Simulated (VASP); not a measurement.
All values below come from PBE GGA, VASP's PBE PAW potentials (set 64) (plane waves; VASP).

A VASP calculation is set up with these files.

POSCAR:
```
MgI2
1
    1.7933063609    -3.1060774622     0.0000000000
    1.7933063609     3.1060774622    -0.0000000000
    0.0000000000    -0.0000000000     5.8856551489
Mg I
1 2
Direct
  1.0000000000   1.0000000000   0.0000000000
  0.3333330000   0.6666670000   0.2802343407
  0.6666670000   0.3333330000   0.7197656593
```

### INCAR
```
# general
SYSTEM  = MgI2
PREC    = Accurate
ENCUT   = 500   # plane-wave cut-off (eV)
LREAL   = F
LASPH   = T   # aspherical one-centre terms

# electronic loop
EDIFF   = 1E-6
NELM    = 100
ALGO    = Normal   # blocked Davidson
LMAXMIX = 4   # l cut-off of mixed one-centre charges

# smearing
ISMEAR  = 0   # Gaussian
SIGMA   = 0.05

# functional
GGA     = PE   # PBE

# ions
IBRION  = 2   # conjugate gradients
NSW     = 40
ISIF    = 3
EDIFFG  = -0.02   # ionic stop
PSTRESS = 300

# output
LWAVE   = F
LCHARG  = F
```

**KPOINTS**
```
Automatic
0
Gamma
7 7 4
0 0 0
```

POTCAR, in this order: Mg I (PBE.64 set). Program: vasp_std.

Without a dispersion term in the relaxation, distances and binding between the weakly bound layers, chains or molecules are unreliable, and so is what depends on them.

Q: Predict the energy per atom (σ→0).

A: 
```
Property                                Value
---------------------  ----------------------
energy per atom (σ→0)  -171.1 kJ/mol of atoms
```

### OSZICAR
```
...
DAV:   6    -0.533901107589E+01    0.90781E-01   -0.10479E-01   764   0.219E+00    0.524E+00
DAV:   7    -0.532045460147E+01    0.18556E-01   -0.13162E-01   760   0.234E+00    0.944E-01
DAV:   8    -0.532043839320E+01    0.16208E-04   -0.78151E-03   748   0.670E-01    0.287E-01
DAV:   9    -0.532023785024E+01    0.20054E-03   -0.96292E-04   808   0.209E-01    0.116E-01
DAV:  10    -0.532023628145E+01    0.15688E-05   -0.24257E-04   768   0.102E-01    0.376E-02
DAV:  11    -0.532023174383E+01    0.45376E-05   -0.21836E-05   796   0.334E-02    0.114E-02
DAV:  12    -0.532023223686E+01   -0.49302E-06   -0.18657E-06   624   0.102E-02
   1 F= 0.69570503E+01 E0= 0.69570503E+01  d E =0.695705E+01
```

The compound is MgI2 in the 1T layered structure. It was relaxed first under an external pressure of 30 GPa. F and E0 in the last line of the OSZICAR include the pressure–volume term; the energy per atom doesn't.
